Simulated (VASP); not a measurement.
Input:

```xyz
3
Lattice="4.1138 0.0000 0.0000 -2.0569 3.5626 0.0000 0.0000 0.0000 3.9939" Properties=species:S:1:pos:R:3 pbc="T T T"
Ga     0.0000     2.3751     1.9970
Ga     2.0569     1.1875     1.9970
Y      0.0000     0.0000     3.9939
```

Computed with LDA (Ceperley-Alder, Perdew-Zunger), VASP's LDA PAW potentials (set 64) (plane waves; VASP). Run with 530 eV cut-off, 8×8×7 Γ-centred mesh, first-order Methfessel-Paxton smearing of 0.10 eV, potentials Ga_d Y_sv.

Finite-difference elastic constants of metals are sensitive to mesh and smearing; shear constants can be off by tens of GPa.

Give the elastic stiffness tensor with the ions relaxed (GPa, in the frame of the cell).

|  | xx | yy | zz | yz | xz | xy |
|---|---|---|---|---|---|---|
| xx | 207 | 66.0 | 50.7 | 0.0 | 0.0 | 0.0 |
| yy | 66.0 | 207 | 50.7 | 0.0 | 0.0 | 0.0 |
| zz | 50.7 | 50.7 | 102 | 0.0 | 0.0 | 0.0 |
| yz | 0.0 | 0.0 | 0.0 | 63.1 | 0.0 | 0.0 |
| xz | 0.0 | 0.0 | 0.0 | 0.0 | 63.1 | 0.0 |
| xy | 0.0 | 0.0 | 0.0 | 0.0 | 0.0 | 70.7 |

Estimate the Hill bulk modulus, Hill shear modulus, Young's modulus, Poisson's ratio.

| Item | Value |
|---|---|
| Hill bulk modulus | 88.7 GPa |
| Hill shear modulus | 607 kbar |
| Young's modulus | 148 GPa |
| Poisson's ratio | 0.221 |

The structure comes from a measured YGa2 entry (P6/mmm) of the Crystallography Open Database, whose conditions weren't checked. It was relaxed first, which changed the volume by -8 %. The electron count is odd and the run is not spin-polarised, which forces a metal.
